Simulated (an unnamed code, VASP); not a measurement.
# CoO (zincblende prototype): VASP beside the unnamed code, part 2 of 2

One calculation is typed for both programs; each brings its own data sets. How far apart do they land? The cell is invented: As first built, before any earlier steps moved the atoms or strained the cell (in the runner's words): zincblende prototype, lattice guessed from radii. It may not be a known or stable phase. The cell is taken from a series of runs on this material, whose earlier steps may have relaxed, scaled, displaced or heated it; both programs get it as it stands.

VASP 6.6.1 and the unnamed code.

So far: The structure; the unnamed code: single point, LDA, DFT+U.

**3. VASP: single point, LDA, DFT+U**

Level of this step: LDA, DFT+U (Co d 6.12 eV), spin-polarised from a ferrimagnetic start; plane waves and PAW (Co, O); invented cell (VASP).

The same cell, functional (in two slightly different forms), mesh and smearing now go to VASP, with its own data sets.

Lines of VASP's logs that name or quote its potential files are left out.

Contents of INCAR:

```
SYSTEM = CoO
PREC = Accurate
ENCUT = 520
EDIFF = 1E-06
NELM = 200
ISMEAR = -1
SIGMA = 0.05
LREAL = .FALSE.
ALGO = Normal
GGA = PW92
NBANDS = 33
ISPIN = 2
MAGMOM = 2.47 2.47 -2.43 0.08 0.08 0
LDAU = .TRUE.
LDAUTYPE = 2
LDAUL = 2 -1
LDAUU = 6.12 0
LDAUJ = 0 0
LDAUPRINT = 1
LASPH = .TRUE.
LMAXMIX = 4
LORBIT = 11
LWAVE = .FALSE.
LCHARG = .FALSE.
ISIF = 2
GGA_COMPAT = .FALSE.
KPAR = 2
```

Contents of POSCAR:

```
CoO
1.0
    0.0000000000     -2.2851447630     -2.2851447630
   -4.5702895260      0.0000000000      0.0000000000
    2.2851447630      4.5702895260     -2.2851447630
Co O
3 3
Direct
    0.6666666667      0.6666666667      0.3333333333
    0.3333333333      0.3333333333      0.6666666667
    0.0000000000      0.0000000000      0.0000000000
    0.1666666667      0.4166666667      0.3333333333
    0.8333333333      0.0833333333      0.6666666667
    0.5000000000      0.7500000000      0.0000000000
```

Contents of KPOINTS:

```
Automatic mesh
0
Gamma
9 9 9
0 0 0
```

Potentials, in the order of the species: Co and O (LDA family, release 64).

Started as:

```bash
$ mpirun -np 2 vasp_std
```

Numbers of over 12 decimals in the logs are rounded to 6 here.

The program printed:

```text
[banner, memory and clock lines left out]
running    2 mpi-ranks, on    1 nodes
 distrk:  each k-point on    1 cores,    2 groups
 distr:  one band on    1 cores,    1 groups

 POSCAR found type information on POSCAR CoO
 POSCAR found :  2 types and       6 ions
|                                                                             |
|               ----> ADVICE to this user running VASP <----                  |
|                                                                             |
|     You enforced a specific xc type in the INCAR file but a different       |
|     [... a line on the potential file left out ...]
|     I HOPE YOU KNOW WHAT YOU ARE DOING!                                     |
|                                                                             |

 LDA part: xc-table for (Slater(with rela. corr.)+PW92), standard interpolation
 POSCAR, INCAR and KPOINTS ok, starting setup
 FFT: planning ... GRIDC
 FFT: planning ... GRID_SOFT
 FFT: planning ... GRID
 WAVECAR not read
 entering main loop
       N       E                     dE             d eps       ncg     rms          rms(c)
DAV:   1     0.434161803751E+03    0.43416E+03   -0.20352E+04 16508   0.159E+03
DAV:   2     0.256770200055E+02   -0.40848E+03   -0.37347E+03 16905   0.374E+02
DAV:   3    -0.364129361921E+02   -0.62090E+02   -0.59466E+02 19299   0.168E+02
DAV:   4    -0.386575167542E+02   -0.22446E+01   -0.22315E+01 18881   0.346E+01
DAV:   5    -0.387148860137E+02   -0.57369E-01   -0.57334E-01 22725   0.516E+00    0.304E+01
DAV:   6    -0.354460591363E+02    0.32688E+01   -0.70880E+01 25271   0.127E+02    0.364E+01
DAV:   7    -0.360558064552E+02   -0.60975E+00   -0.14625E+01 20348   0.629E+01    0.169E+01
DAV:   8    -0.375105212434E+02   -0.14547E+01   -0.33392E+00 23316   0.166E+01    0.117E+01
DAV:   9    -0.380718965239E+02   -0.56138E+00   -0.71205E-01 26048   0.144E+01    0.188E+00
DAV:  10    -0.382634166623E+02   -0.19152E+00   -0.40267E-01 23480   0.106E+01    0.112E+00
DAV:  11    -0.382727059535E+02   -0.92893E-02   -0.98214E-02 19903   0.373E+00    0.566E-01
DAV:  12    -0.382793811654E+02   -0.66752E-02   -0.92661E-03 24227   0.129E+00    0.350E-01
DAV:  13    -0.382808095536E+02   -0.14284E-02   -0.20593E-03 24312   0.520E-01    0.184E-01
DAV:  14    -0.382820357405E+02   -0.12262E-02   -0.23843E-03 27818   0.559E-01    0.859E-02
[...]
DAV:  20    -0.382841433008E+02   -0.10595E-03   -0.19817E-04 23018   0.118E-01    0.218E-02
DAV:  21    -0.382842813804E+02   -0.13808E-03   -0.41401E-04 22485   0.166E-01    0.186E-02
DAV:  22    -0.382845422169E+02   -0.26084E-03   -0.28958E-03 24111   0.447E-01    0.121E-02
DAV:  23    -0.382846465109E+02   -0.10429E-03   -0.15209E-03 24817   0.297E-01    0.828E-03
DAV:  24    -0.382846718731E+02   -0.25362E-04   -0.31228E-04 27400   0.138E-01    0.500E-03
DAV:  25    -0.382846773161E+02   -0.54429E-05   -0.56981E-05 20374   0.597E-02    0.332E-03
DAV:  26    -0.382846793397E+02   -0.20236E-05   -0.37710E-05 18850   0.486E-02    0.172E-03
DAV:  27    -0.382846797632E+02   -0.42356E-06   -0.74737E-06 14752   0.204E-02
   1 F= -.38284680E+02 E0= -.38284680E+02  d E =-.122276E-07  mag=     3.0000
```

From OUTCAR (step 3):

```text
ion  position               nearest neighbor table
   1  0.667  0.667  0.333-   6 1.98   5 1.98   4 1.98   4 1.98
   2  0.333  0.333  0.667-   6 1.98   5 1.98   5 1.98   4 1.98
   3  0.000  0.000  0.000-   5 1.98   4 1.98   6 1.98   6 1.98
   4  0.167  0.417  0.333-   3 1.98   1 1.98   1 1.98   2 1.98
   5  0.833  0.083  0.667-   3 1.98   2 1.98   1 1.98   2 1.98
   6  0.500  0.750  0.000-   1 1.98   2 1.98   3 1.98   3 1.98

  LATTYP: Found a body centered orthorhombic cell.
 ALAT       =     3.2316827158
 B/A-ratio  =     1.4142135624
 C/A-ratio  =     3.0000000000

 Subroutine GETGRP returns: Found  4 space group operations
 (whereof  4 operations were pure point group operations)

The static configuration has the point symmetry C_2v.

 Found    125 irreducible k-points:

   k-points           NKPTS =    125   k-points in BZ     NKDIM =    125   number of bands    NBANDS=     33

   dimension x,y,z NGX =    24 NGY =   36 NGZ =   42
   dimension x,y,z NGXF=    48 NGYF=   72 NGZF=   84

   ENCUT  =  520.0 eV  38.22 Ry    6.18 a.u.   6.01  8.50 10.41*2*pi/ulx,y,z

   NELECT =      45.0000    total number of electrons

 k-points in reciprocal lattice and weights: Automatic mesh
   0.00000000  0.00000000  0.00000000       0.001
   0.11111111  0.00000000  0.00000000       0.005
   0.22222222  0.00000000  0.00000000       0.005
   0.33333333  0.00000000  0.00000000       0.005
   0.44444444  0.00000000  0.00000000       0.005
   0.00000000  0.11111111  0.00000000       0.005
   0.11111111  0.11111111  0.00000000       0.011
   0.22222222  0.11111111  0.00000000       0.011
   0.33333333  0.11111111  0.00000000       0.011
[...]
o =  0.9952  v =  0.0000  0.0000  0.0000  0.0000  0.0000  0.0000  0.9982  0.0299 -0.0000 -0.0518      0.0000  0.0000  0.0000  0.0000  0.0000  0.0000  0.0000  0.0000  0.0000  0.0000
  o =  0.9987  v =  0.0000  0.0000  0.0000  0.0000  0.0000  0.7071  0.0000 -0.0000  0.7071 -0.0000      0.0000  0.0000  0.0000  0.0000  0.0000  0.0000  0.0000  0.0000  0.0000  0.0000

 average (electrostatic) potential at core
       1 -83.4036       2 -83.4036       3 -83.3945       4 -71.0730       5 -71.0730
       6 -71.0745

 E-fermi :   4.9120

 spin component 1
 k-point     1 :       0.0000    0.0000    0.0000
  band No.  band energies     occupation
    ...
     20       2.9256      1.00000
     21       3.3579      1.00000
     22       3.3870      1.00000
     23       3.4492      1.00000
     24       3.8437      1.00000
     25       5.5148      0.00001
     26       7.7915      0.00000
     27       8.1250      0.00000
     28       8.6693      0.00000
     29      11.9094      0.00000
    ...

 k-point     2 :       0.1111    0.0000    0.0000
  band No.  band energies     occupation
    ...
     20       2.8798      1.00000
     21       3.0885      1.00000
     22       3.3026      1.00000
     23       3.5190      1.00000
     24       3.5703      1.00000
     25       6.0485      0.00000
     26       7.7159      0.00000
     27       8.0802      0.00000
     28       8.5834      0.00000
     29      11.8681      0.00000
    ...

 k-point     3 :       0.2222    0.0000    0.0000
  band No.  band energies     occupation
    ...
     20       2.4477      1.00000
     21       2.8274      1.00000
     22       3.0490      1.00000
     23       3.2948      1.00000
     24       3.5622      1.00000
     25       7.0109      0.00000
     26       7.6663      0.00000
     27       7.9447      0.00000
     28       8.4040      0.00000
     29      11.5375      0.00000
    ...

 k-point     4 :       0.3333    0.0000    0.0000
  band No.  band energies     occupation
    ...
     20       2.0372      1.00000
     21       2.5902      1.00000
     22       2.7694      1.00000
     23       3.0511      1.00000
     24       3.6038      1.00000
     25       7.2539      0.00000
     26       7.7362      0.00000
     27       7.9914      0.00000
     28       8.7807      0.00000
     29      11.0006      0.00000
    ...

 k-point     5 :       0.4444    0.0000    0.0000
  band No.  band energies     occupation
    ...
     20       2.1509      1.00000
     21       2.4547      1.00000
     22       2.4967      1.00000
     23       2.8300      1.00000
     24       3.6472      1.00000
     25       7.2255      0.00000
     26       7.6332      0.00000
     27       7.7883      0.00000
     28      10.0700      0.00000
     29      10.6542      0.00000
    ...

 k-point     6 :       0.0000    0.1111    0.0000
  band No.  band energies     occupation
    ...
     20       2.7845      1.00000
     21       3.3472      1.00000
     22       3.3473      1.00000
     23       3.4863      1.00000
     24       3.8438      1.00000
     25       5.8150      0.00000
     26       7.8176      0.00000
     27       8.1221      0.00000
     28       8.6689      0.00000
     29      11.7911      0.00000
    ...

  Total       -4.0599742     -4.0165257     -4.0165257      0.0000000      0.2876704     -0.0000000
  in kB      -90.8534566    -89.8811735    -89.8811735      0.0000000      6.4374413     -0.0000000
  external PRESSURE =     -90.2052679 kB  Pullay stress =       0.0000000 kB

  energy-cutoff  :      520.00
  volume of cell :       71.60
      direct lattice vectors                 reciprocal lattice vectors
     0.000000000 -2.285144763 -2.285144763     0.000000000 -0.145869679 -0.291739358
    -4.570289526  0.000000000  0.000000000    -0.218804519  0.072934840 -0.072934840
     2.285144763  4.570289526 -2.285144763     0.000000000  0.145869679 -0.145869679

 POSITION                                       TOTAL-FORCE (eV/Angst)
 -----------------------------------------------------------------------------------
     -2.28514     -0.00000     -2.28514        -0.046428     -0.026535      0.026535
      0.00000      2.28514     -2.28514        -0.046428      0.026535     -0.026535
      0.00000      0.00000      0.00000        -0.109752      0.000000      0.000000
     -1.14257      1.14257     -1.14257         0.079851     -0.029966      0.029966
      1.14257      1.14257     -3.42772         0.079851      0.029966     -0.029966
     -3.42772     -1.14257     -1.14257         0.042906     -0.000000      0.000000
 -----------------------------------------------------------------------------------
    total drift:                               -0.000082     -0.000017      0.000007

  FREE ENERGIE OF THE ION-ELECTRON SYSTEM (eV)
  ---------------------------------------------------
  free  energy   TOTEN  =       -38.2846797632 eV

  energy  without entropy=      -38.2846797510  energy(sigma->0) =      -38.28467976

 total charge
# of ion       s       p       d       tot
------------------------------------------
    1        0.359   0.438   7.189   7.986
    2        0.359   0.438   7.189   7.986
    3        0.358   0.438   7.192   7.988
    4        1.533   3.456   0.000   4.990
    5        1.533   3.456   0.000   4.990
    6        1.534   3.456   0.000   4.989
--------------------------------------------------
tot          5.677  11.682  21.570  38.929

 magnetization (x)
# of ion       s       p       d       tot
------------------------------------------
    1        0.013   0.041   2.690   2.744
    2        0.013   0.041   2.690   2.744
    3       -0.010  -0.039  -2.654  -2.703
    4        0.005   0.064   0.000   0.069
    5        0.005   0.064   0.000   0.069
    6        0.000   0.003   0.000   0.003
--------------------------------------------------
tot          0.027   0.174   2.725   2.926

[... 6 further parts left out ...]
```

The magnetic state follows from one typed start and may not be the lowest.

**4. Differences**

Known differences besides the potentials themselves: VASP starts from the moments at which the unnamed code ended; U acts on the PAW sphere in VASP and on atomic orbitals in the unnamed code, so only states and trends compare; the data sets hold 69 valence electrons in the unnamed code (on its default PAW (the set named soft_2) files) and 45 in VASP; the cutoff is 420 eV in the unnamed code and 520 eV in VASP; VASP's log shows a relativistic correction to its local exchange, the unnamed code's none; site moments are counted in spheres of each program's own size. Total energies have different zeros and are not compared.

Compared:

```tsv
quantity	unnamed code	VASP	difference
total moment (μB)	3.00	3.00	0.00
moment on Co1 (μB)	2.47	2.74	-0.28
moment on Co2 (μB)	2.47	2.74	-0.28
moment on Co3 (μB)	-2.43	-2.70	+0.27
moment on O4 (μB)	0.08	0.07	+0.01
moment on O5 (μB)	0.08	0.07	+0.01
```

**5. Results**

* difference in total moment (single point, LDA, DFT+U): 0 μB

**Reading.** The difference in total moment is 0 μB (single point, LDA, DFT+U). The data sets hold unlike numbers of valence electrons (69 in the unnamed code and 45 in VASP), so part of the differences may come from the potentials. How closely two codes agree says nothing of how well the functional describes the real material.

[Lines on the potential files, build, host, timing and source positions are cut from VASP's logs without a mark.]

[Logs are printed without paths, hosts, clocks, repeated set-up lines and the standing remarks that a program may print on its own settings, such as how far it seeks lower states.]

[Hosts, paths, dates, database ids (printed as entryN), source tags and the programs' standing remarks are cut or masked in the printed files.]

[VASP runs that did not converge can be left out without a line of their own.]
